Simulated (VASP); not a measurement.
# CrInF3 (Pm-3m) in VASP: reference runs

Reference runs on CrInF3: the cell as given.

Program: VASP 6.6.1. These are calculated values, not measurements. Logs are shortened: lines on timing, memory, paths and dates and some standing lists are left out, and cuts for length are marked.

## Step 1: The crystal as given

Symmetry: Pm-3m, No. 221, cubic system. The conventional cell has a = 3.911 Å, b = 3.911 Å, c = 3.911 Å, α = 90.00°, β = 90.00°, γ = 90.00°. Around Cr (site symmetry m-3m) lie 6 F at 1.96 Å. Around In (site symmetry m-3m) lie 12 F at 2.77 Å. F (site symmetry 4/mmm) has 2 Cr at 1.96 Å as nearest neighbours.

The cell was built by a generator and needn't be a form met in nature.

## Step 2: Single point, PBE, collinear spin, ferromagnetic start

INCAR

```
ALGO     = Normal         # electronic algorithm
EDIFF    = 1E-7           # SCF threshold, eV
ENCUT    = 520            # plane-wave cutoff, eV
GGA      = PE             # functional
ISIF     = 2              # what is computed and relaxed
ISMEAR   = -1             # smearing method
ISPIN    = 2              # spin polarisation
LASPH    = True           # aspherical terms in the spheres
LCHARG   = False          # write CHGCAR
LMAXMIX  = 4              # l up to which the mixer works
LORBIT   = 11             # projections on sites
LREAL    = False          # projectors in reciprocal space
LWAVE    = False          # write WAVECAR
MAGMOM   = 3 0 0 0 0      # initial moments
NBANDS   = 35             # bands
NELM     = 150            # most SCF steps
PREC     = Accurate       # precision mode
SIGMA    = 0.05           # smearing width, eV
```

KPOINTS

```
k-points
0
Gamma
  7 7 7
```

POSCAR

```
CrInF3
1.0
    3.9108483800      0.0000000000      0.0000000000
    0.0000000000      3.9108483800      0.0000000000
    0.0000000000      0.0000000000      3.9108483800
Cr In F
1 1 3
Direct
    0.5000000000      0.5000000000      0.5000000000
    0.0000000000      0.0000000000      0.0000000000
    0.5000000000      0.5000000000      0.0000000000
    0.0000000000      0.5000000000      0.5000000000
    0.5000000000      0.0000000000      0.5000000000
```

Potentials or basis: VASP PAW PBE potentials, release 64 (Cr_pv, In_d, F).

Run with:

```sh
$ cat potpaw_PBE.64/Cr_pv/POTCAR potpaw_PBE.64/In_d/POTCAR potpaw_PBE.64/F/POTCAR > POTCAR
$ mpirun -np 1 vasp_std > vasp.out
```

OUTCAR:

```text
EDIFF = 1E-7
   ENCUT = 520
   GGA = PE
   ISIF = 2
   ISMEAR = -1
   ISPIN = 2
   LASPH = True
   LORBIT = 11
   LREAL = False
   NELM = 150
   PREC = Accurate

 ion  position               nearest neighbor table
   1  0.500  0.500  0.500-   3 1.96   4 1.96   5 1.96   3 1.96   5 1.96   4 1.96   2 3.39   2 3.39
                             2 3.39   2 3.39   2 3.39   2 3.39   2 3.39   2 3.39
   2  0.000  0.000  0.000-   3 2.77   4 2.77   5 2.77   4 2.77   5 2.77   3 2.77   4 2.77   4 2.77
                             3 2.77   5 2.77   5 2.77   3 2.77   1 3.39   1 3.39   1 3.39   1 3.39
   3  0.500  0.500  0.000-   1 1.96   1 1.96   2 2.77   2 2.77   2 2.77   2 2.77
   4  0.000  0.500  0.500-   1 1.96   1 1.96   2 2.77   2 2.77   2 2.77   2 2.77
   5  0.500  0.000  0.500-   1 1.96   1 1.96   2 2.77   2 2.77   2 2.77   2 2.77

  LATTYP: Found a simple cubic cell.
 ALAT       =     3.9108483800

  Lattice vectors:

 A1 = (   3.9108483800,   0.0000000000,   0.0000000000)
 A2 = (   0.0000000000,   3.9108483800,   0.0000000000)
 A3 = (   0.0000000000,   0.0000000000,   3.9108483800)

Analysis of symmetry for initial positions (statically):
=====================================================================
 Subroutine PRICEL returns:
 Original cell was already a primitive cell.

 Routine SETGRP: Setting up the symmetry group for a
 simple cubic supercell.

 Subroutine GETGRP returns: Found 48 space group operations
 (whereof 48 operations were pure point group operations)
 out of a pool of 48 trial point group operations.

The static configuration has the point symmetry O_h .

Analysis of symmetry for dynamics (positions and initial velocities):
=====================================================================
 Subroutine PRICEL returns:
 Original cell was already a primitive cell.

 Routine SETGRP: Setting up the symmetry group for a
 simple cubic supercell.

 Subroutine GETGRP returns: Found 48 space group operations
 (whereof 48 operations were pure point group operations)
 out of a pool of 48 trial point group operations.

The dynamic configuration has the point symmetry O_h .

Analysis of structural, dynamic, and magnetic symmetry:
=====================================================================
 Subroutine PRICEL returns:
 Original cell was already a primitive cell.

 Routine SETGRP: Setting up the symmetry group for a
 simple cubic supercell.

 Subroutine GETGRP returns: Found 48 space group operations
 (whereof 48 operations were pure point group operations)
 out of a pool of 48 trial point group operations.

The overall configuration has the point symmetry O_h .

 Subroutine INISYM returns: Found 48 space group operations
 (whereof 48 operations are pure point group operations),
 and found     1 'primitive' translations

----------------------------------------------------------------------------------------

                                     Primitive cell

  volume of cell :      59.8154

  direct lattice vectors                    reciprocal lattice vectors
     3.910848380  0.000000000  0.000000000     0.255698995  0.000000000  0.000000000
     0.000000000  3.910848380  0.000000000     0.000000000  0.255698995  0.000000000
     0.000000000  0.000000000  3.910848380     0.000000000  0.000000000  0.255698995

  length of vectors
     3.910848380  3.910848380  3.910848380     0.255698995  0.255698995  0.255698995

  position of ions in fractional coordinates (direct lattice)
     0.500000000  0.500000000  0.500000000
     0.000000000  0.000000000  0.000000000
     0.500000000  0.500000000  0.000000000
     0.000000000  0.500000000  0.500000000
     0.500000000  0.000000000  0.500000000

  ion indices of the primitive-cell ions
   primitive index   ion index
                 1           1
                 2           2
                 3           3
                 4           4
                 5           5

----------------------------------------------------------------------------------------

 KPOINTS: k-points

[... 24 lines left out ...]
  0.000000  0.000000  0.000000      1.000000
  0.142857  0.000000  0.000000      6.000000
  0.285714  0.000000  0.000000      6.000000
  0.428571  0.000000  0.000000      6.000000
  0.142857  0.142857  0.000000     12.000000
  0.285714  0.142857  0.000000     24.000000
[... 12 lines left out ...]
  0.428571  0.428571  0.285714     24.000000
  0.428571  0.428571  0.428571      8.000000
   k-points           NKPTS =     20   k-points in BZ     NKDIM =     20   number of bands    NBANDS=     35
   number of dos      NEDOS =    301   number of ions     NIONS =      5
   total plane-waves  NPLWV =  27000
   dimension x,y,z NGX =    30 NGY =   30 NGZ =   30
   dimension x,y,z NGXF=    60 NGYF=   60 NGZF=   60
   ions per type =               1   1   3
   NGX,Y,Z   is equivalent  to a cutoff of  12.75, 12.75, 12.75 a.u.
   NGXF,Y,Z  is equivalent  to a cutoff of  25.51, 25.51, 25.51 a.u.
 SYSTEM =  unknown system
   PREC   = accura    normal or accurate (medium, high low for compatibility)
   ISTART =      0    job   : 0-new  1-cont  2-samecut
   ICHARG =      2    charge: 1-file 2-atom 10-const
   ISPIN  =      2    spin polarized calculation?
   LNONCOLLINEAR =      F non collinear calculations
   LSORBIT =      F    spin-orbit coupling
   LASPH  =      T    aspherical Exc in radial PAW
   ENCUT  =  520.0 eV  38.22 Ry    6.18 a.u.   7.27  7.27  7.27*2*pi/ulx,y,z
   NELM   =    150;   NELMIN=  2; NELMDL= -5     # of ELM steps
   EDIFF  = 0.1E-06   stopping-criterion for ELM
   LREAL  =      F    real-space projection
   EDIFFG = 0.1E-05   stopping-criterion for IOM
   NSW    =      0    number of steps for IOM
   IBRION =     -1    ionic relax: 0-MD 1-quasi-New 2-CG
   NFREE  =      0    steps in history (QN), initial steepest desc. (CG)
   ISIF   =      2    stress and relaxation
   ISYM   =      2    0-nonsym 1-usesym 2-fastsym
   POTIM  = 0.5000    time-step for ionic-motion
   TEBEG  =    0.0;   TEEND  =   0.0 temperature during run
   PSTRESS=    0.0 pullay stress
   NELECT =      46.0000    total number of electrons
   NUPDOWN=      -1.0000    fix difference up-down
   EMIN   =  10.00;   EMAX   =-10.00  energy-range for DOS
   EFERMI =   0.00;   METHOD = LEGACY
   ISMEAR =    -1;   SIGMA  =   0.05  broadening in eV -4-tet -1-fermi 0-gaus
   EFERMI_NEDOS =   21; number of points for ismear=-14 and -15
   IALGO  =     38    algorithm
   IMIX   =      4    mixing-type and parameters
     AMIX     =   0.40;   BMIX     =  1.00
     AMIX_MAG =   1.60;   BMIX_MAG =  1.00
  volume/ion in A,a.u.               =      11.96        80.73
  Fermi-wavevector in a.u.,A,eV,Ry     =   1.499880  2.834362 30.608203  2.249639
  Thomas-Fermi vector in A             =   2.611452
   LORBIT       =     11    0 simple, 1 ext, 2 COOP (PROOUT), +10 PAW based schemes
   GGA     = PE    functional components
   LHFCALC =     F    Hartree Fock is set to
   AEXX    =    0.0000 exact exchange contribution
   IVDW    =     0    specifies the selected vdW correction
   LEPSILON=     F    determine dielectric tensor
   LRPA    =     F    only Hartree local field effects (RPA)
 spin polarized calculation
  energy-cutoff  :      520.00
  volume of cell :       59.82
 maximum number of plane-waves:      1622
 NGX is ok and might be reduce to    30
   NGX = 15   NGY = 15   NGZ = 15

 number of electron      45.9999993 magnetization       3.9819265

 Free energy of the ion-electron system (eV)
  ---------------------------------------------------
  ext. energy  EPLUGINS =         0.00000000
  ---------------------------------------------------
  free energy    TOTEN  =       -26.19132144 eV

  energy without entropy =      -26.17986249  energy(sigma->0) =      -26.18559197

 E-fermi :   8.7417     XC(G=0): -11.2151

 val. band max:        8.6266492842   @ k =   0.4286   0.2857   0.1429
 cond. band min:       8.7429855545   @ k =   0.4286   0.0000   0.0000
 fundamental gap:      0.1163362703
 Fermi energy:         8.7416774828

 spin component 1

 k-point     1 :       0.0000    0.0000    0.0000
  band No.  band energies     occupation
      1     -36.4832      1.00000
      2     -36.4832      1.00000
      3     -36.4832      1.00000
      4     -18.5714      1.00000
      5     -17.8838      1.00000
      6     -17.8838      1.00000
[... 749 lines left out ...]
     34      18.2947      0.00000
     35      24.0108      0.00000
 Fermi energy:         8.7416774828

 spin component 2

 k-point     1 :       0.0000    0.0000    0.0000
  band No.  band energies     occupation
      1     -32.7902      1.00000
      2     -32.7902      1.00000
      3     -32.7902      1.00000
      4     -18.4491      1.00000
      5     -17.7815      1.00000
      6     -17.7815      1.00000
[... 749 lines left out ...]
     34      19.3438      0.00000
     35      24.1961      0.00000

------------------------ aborting loop because EDIFF is reached ----------------------------------------

  FORCE on cell =-STRESS in cart. coord.  units (eV):
  Direction    XX          YY          ZZ          XY          YZ          ZX
  --------------------------------------------------------------------------------------
  -------------------------------------------------------------------------------------
  Total       11.1696039     11.1696039     11.1696039      0.0000000      0.0000000     -0.0000000
  in kB      299.1819686    299.1819686    299.1819686      0.0000000      0.0000000     -0.0000000
  external PRESSURE =     299.1819686 kB  Pullay stress =       0.0000000 kB

 VOLUME and BASIS-vectors are now :
 -----------------------------------------------------------------------------
  energy-cutoff  :      520.00
  volume of cell :       59.82
      direct lattice vectors                 reciprocal lattice vectors
     3.910848380  0.000000000  0.000000000     0.255698995  0.000000000  0.000000000
     0.000000000  3.910848380  0.000000000     0.000000000  0.255698995  0.000000000
     0.000000000  0.000000000  3.910848380     0.000000000  0.000000000  0.255698995

 POSITION                                       TOTAL-FORCE (eV/Angst)
 -----------------------------------------------------------------------------------
      1.95542      1.95542      1.95542         0.000000      0.000000      0.000000
      0.00000      0.00000      0.00000         0.000000      0.000000      0.000000
      1.95542      1.95542      0.00000         0.000000      0.000000      0.000000
      0.00000      1.95542      1.95542         0.000000      0.000000      0.000000
      1.95542      0.00000      1.95542         0.000000      0.000000      0.000000
 -----------------------------------------------------------------------------------
    total drift:                                0.000000      0.000000     -0.000000

  FREE ENERGIE OF THE ION-ELECTRON SYSTEM (eV)
  ---------------------------------------------------
  free  energy   TOTEN  =       -26.1913214435 eV

  energy  without entropy=      -26.1798624906  energy(sigma->0) =      -26.18559197

 total charge

# of ion       s       p       d       tot
------------------------------------------
    1        0.223   6.257   4.274  10.754
    2        1.266   0.173   9.867  11.306
    3        1.750   4.381   0.000   6.130
    4        1.750   4.381   0.000   6.130
    5        1.750   4.381   0.000   6.130
--------------------------------------------------
tot          6.739  19.572  14.140  40.451

 magnetization (x)

# of ion       s       p       d       tot
------------------------------------------
    1        0.027   0.027   3.549   3.603
    2       -0.001   0.025   0.002   0.026
    3        0.009   0.026   0.000   0.035
    4        0.009   0.026   0.000   0.035
    5        0.009   0.026   0.000   0.035
--------------------------------------------------
tot          0.053   0.131   3.550   3.734
```

It took 39 s on 1 thread of AMD EPYC 9R45 (Zen 5), shared host; peak memory 0.19 GiB.

Results:

| Property | Result |
| --- | --- |
| Free energy | -26.1913 eV |
| Pressure | 29.9 GPa |
| Band gap on the k mesh | none (metal or under the smearing width) |
| Net moment | 3.98 μB per cell |
| Site moments | Cr +3.60; In +0.03; F +0.04 μB |
| Valence electrons inside the program's atomic spheres | Cr 10.75; In 11.31; F 6.13 |

Levels at points of the mesh, in eV from the Fermi level:
Spin up:
| k point | band 22 | band 23 | band 24 | band 25 | band 26 | band 27 | band 28 | band 29 |
| --- | --- | --- | --- | --- | --- | --- | --- | --- |
| (0.00, 0.00, 0.00) | -2.60 | -2.60 | -2.60 | -0.93 | -0.93 | 4.72 | 4.72 | 4.72 |
Spin down:
```csv
k point,band 18,band 19,band 20,band 21,band 22,band 23,band 24,band 25
"(0.00, 0.00, 0.00)",-7.39,-7.39,-7.39,-6.07,0.90,0.90,0.90,1.93
```

Caveat: the pressure on the cell as given is tens of GPa; a cell with one magnetic atom can't hold antiferromagnetic order, which such compounds often take; semilocal functionals often make such compounds metallic where correlation or magnetic order opens a gap, which also shifts bond lengths.
